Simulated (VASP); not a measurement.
Calculation: PBEsol GGA, VASP's PBE PAW potentials (set 64) (plane waves; VASP).

Input for VASP

File KPOINTS:
```
k-points along high-symmetry lines
15
Line-mode
Reciprocal
  0.000000   0.000000   0.000000 ! GAMMA
  0.500000   0.000000   0.500000 ! X

  0.500000   0.000000   0.500000 ! X
  0.625000   0.250000   0.625000 ! U

  0.375000   0.375000   0.750000 ! K
  0.000000   0.000000   0.000000 ! GAMMA

  0.000000   0.000000   0.000000 ! GAMMA
  0.500000   0.500000   0.500000 ! L

  0.500000   0.500000   0.500000 ! L
  0.500000   0.250000   0.750000 ! W

  0.500000   0.250000   0.750000 ! W
  0.500000   0.000000   0.500000 ! X
```

INCAR:
```
SYSTEM=Na2Te
ALGO=Normal
ISMEAR=0   # Gaussian
PREC=Accurate
SIGMA=0.05   # width (eV)
LREAL=.False.
GGA=PS   # PBEsol
LASPH=.True.   # aspherical one-centre terms
ICHARG=11
LMAXMIX=4   # l cut-off of mixed one-centre charges
EDIFF=1E-7   # SCF stop (eV)
LCHARG=.False.
LORBIT=11   # lm-projected
LWAVE=.False.
NELM=100   # most electronic steps
ENCUT=400   # plane-wave cut-off (eV)
```

File POSCAR:
```
Na2Te
1
   -0.0000000000     3.6237318914     3.6237318914
    3.6237318914     0.0000000000     3.6237318914
    3.6237318914     3.6237318914    -0.0000000000
Na Te
2 1
Direct
  0.2500000000   0.2500000000   0.2500000000
  0.7500000000   0.7500000000   0.7500000000
  0.0000000000   1.0000000000   1.0000000000
```

POTCAR, in this order: Na_pv Te (PBE.64 set). Program: vasp_std. Read from the step before: CHGCAR.

Output

### OSZICAR
```
       N       E                     dE             d eps       ncg     rms          rms(c)
DAV:   1     0.120735213000E+03    0.12074E+03   -0.88994E+03  2536   0.111E+03
DAV:   2    -0.106500275902E+01   -0.12180E+03   -0.11993E+03  2658   0.307E+02
DAV:   3    -0.852169184777E+01   -0.74567E+01   -0.73537E+01  3300   0.855E+01
DAV:   4    -0.863953904734E+01   -0.11785E+00   -0.11782E+00  2900   0.113E+01
DAV:   5    -0.864307524717E+01   -0.35362E-02   -0.35361E-02  3436   0.193E+00
DAV:   6    -0.864324255885E+01   -0.16731E-03   -0.16731E-03  3472   0.333E-01
DAV:   7    -0.864324397739E+01   -0.14185E-05   -0.14185E-05  3490   0.293E-02
DAV:   8    -0.864324399575E+01   -0.18363E-07   -0.18357E-07  2764   0.391E-03
   1 F= -.86432440E+01 E0= -.86432440E+01  d E =-.634969E-16
```

**OUTCAR**
```
 val. band max:        0.7463070998   @ k =   0.0000   0.0000   0.0000

 cond. band min:       2.7601505807   @ k =   0.0000   0.0000   0.0000



 k-point     1 :       0.0000    0.0000    0.0000
  band No.  band energies     occupation
      1     -22.0362      2.00000
      2     -22.0362      2.00000
      3     -22.0362      2.00000
      4     -22.0147      2.00000
      5     -22.0147      2.00000
      6     -22.0147      2.00000
      7      -8.4801      2.00000
      8       0.7463      2.00000
      9       0.7463      2.00000
     10       0.7463      2.00000
     11       2.7602      0.00000
     12       6.4642      0.00000
     13       6.4642      0.00000
     14       6.4642      0.00000

 k-point     2 :       0.0357    0.0000    0.0357
  band No.  band energies     occupation
      1     -22.0362      2.00000
      2     -22.0362      2.00000
      3     -22.0356      2.00000
      4     -22.0153      2.00000
      5     -22.0148      2.00000
      6     -22.0148      2.00000
      7      -8.4763      2.00000
      8       0.6954      2.00000
      9       0.7370      2.00000
     10       0.7370      2.00000
     11       2.8290      0.00000
     12       6.4296      0.00000
     13       6.4874      0.00000
     14       6.4874      0.00000

 k-point     3 :       0.0714    0.0000    0.0714
  band No.  band energies     occupation
      1     -22.0361      2.00000
      2     -22.0361      2.00000
      3     -22.0346      2.00000
      4     -22.0164      2.00000
      5     -22.0148      2.00000
      6     -22.0148      2.00000
      7      -8.4651      2.00000
      8       0.5615      2.00000
      9       0.7097      2.00000
     10       0.7097      2.00000
     11       3.0152      0.00000
     12       6.3327      0.00000
     13       6.5559      0.00000
     14       6.5560      0.00000

 k-point     4 :       0.1071    0.0000    0.1071
  band No.  band energies     occupation
      1     -22.0364      2.00000
...
```

The density is held fixed in this step, so its total energy and stress have no physical meaning. Unless said otherwise, spin-orbit coupling is left out, though it shifts the bands of the heavy elements here.

The structure comes from a computed database's Na2Te entry (Fm-3m); how it stands against other phases isn't given here. It was relaxed first.
